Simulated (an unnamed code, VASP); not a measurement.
One calculation of Al4W3C4 (an interface model), two programs

Contents of INCAR:

```
SYSTEM = Al4W3C4
PREC = Accurate
ENCUT = 520
EDIFF = 1E-6
ISMEAR = 1
SIGMA = 0.1
LREAL = .False.
LASPH = .True.
NELM = 100
ALGO = Fast
ISIF = 2
LWAVE = .False.
LCHARG = .False.
LDIPOL = .True.
IDIPOL = 3
DIPOL = 0.5 0.5 0.459
GGA = PE
IVDW = 12
NBANDS = 46
```

KPOINTS

```
regular mesh
0
Gamma
  15 15 1
  0 0 0
```

File POSCAR:

```
Al4W3C4
1.0
    1.4602435473      2.5292160153      0.0000000000
   -2.9204870946      0.0000000000      0.0000000000
    0.0000000000      0.0000000000     29.3328597884
C W Al
4 3 4
Direct
    0.6666666667      0.3333333333      0.2045487567
    0.6666666667      0.3333333333      0.2935517191
    0.6666666667      0.3333333333      0.3884533677
    0.6666666667      0.3333333333      0.4803453939
    0.0000000000      0.0000000000      0.2418923462
    0.0000000000      0.0000000000      0.3410300747
    0.0000000000      0.0000000000      0.4393195672
    0.6666666667      0.3333333333      0.5468480259
    0.3333333333      0.6666666667      0.6247759660
    0.0000000000      1.0000000000      0.7040937731
    0.6666666667      0.3333333333      0.7831191949
```

Input for the unnamed code:

```yaml
crystal:
  lattice:
    - [1.4602435473, 2.5292160153, 0.0]
    - [-2.9204870946, 0.0, 0.0]
    - [0.0, 0.0, 29.3328597884]
  atoms:
    - { symbol: C, position: [0.6666666667, 0.3333333333, 0.2045487567] }
    - { symbol: W, position: [0.0, 0.0, 0.2418923462] }
    - { symbol: C, position: [0.6666666667, 0.3333333333, 0.2935517191] }
    - { symbol: W, position: [0.0, 0.0, 0.3410300747] }
    - { symbol: C, position: [0.6666666667, 0.3333333333, 0.3884533677] }
    - { symbol: W, position: [0.0, 0.0, 0.4393195672] }
    - { symbol: C, position: [0.6666666667, 0.3333333333, 0.4803453939] }
    - { symbol: Al, position: [0.6666666667, 0.3333333333, 0.5468480259] }
    - { symbol: Al, position: [0.3333333333, 0.6666666667, 0.624775966] }
    - { symbol: Al, position: [0.0, 1.0, 0.7040937731] }
    - { symbol: Al, position: [0.6666666667, 0.3333333333, 0.7831191949] }
basis:
  ecutwfc: 420
kpoints:
  mp_grid: { grid: [15, 15, 1] }
hamiltonian:
  xc: pbe
  dispersion: d3bj
  pseudopotentials: { kind: paw, paw: { folder: soft_1 } }
scf:
  occupations: { method: methfessel_paxton, width: 0.1 }
  n_extra_bands: 9
  max_iter: 160
output:
  forces: true
  eigenvalues: true
  write_density: true
  write_potential: true
  elf: true
  volumetric_format: npy
efield:
  axis: 3
  dipole_correction: true
```

Alike in both runs: task single point; functional PBE; dispersion D3(BJ); k mesh 15 × 15 × 1; occupations methfessel-paxton of order 1, width 0.1 eV; no spin polarisation.

|  | VASP | unnamed code |
| --- | --- | --- |
| version | VASP 6.6.1 | unnamed code |
| potentials or method | VASP PAW PBE potentials, release 64 (C, W_sv, Al) | scalar-relativistic, plane waves, PAW |
| plane-wave cutoff (eV) | 520 | 420 |
| valence electrons in the cell | 70 | 70 |

The unnamed code gave:

| Quantity | Value |
| --- | --- |
| gap on the k mesh at the Fermi level (eV) | none |
| rms of the force components (eV/Å) | 0.037 |

Estimate VASP's values.

gap on the k mesh at the Fermi level (eV): none; rms of the force components (eV/Å): 0.040.

A gap of «none» marks a metal or a gap that the smearing closes. The functional is the same, so the differences come from potentials, cutoffs and numerics. The unnamed code warned: «vacuum_density_over_bound».

The runs have no spin-orbit coupling, so splittings on W are missing.

Time and hardware:

- unnamed code: 9.9 s of wall time on 4 threads of an Intel Xeon Platinum 8259CL (Skylake/Cascade Lake), started by `dft run input.yaml --threads 4 --pin off --max-ram 10240MiB --backend cpu --events-out ev --progress --plain --runs-dir out`.

Each time is that of a single run on a host shared with other jobs, which can slow it. A time includes anything else that the run computed. The unnamed code was a development build.
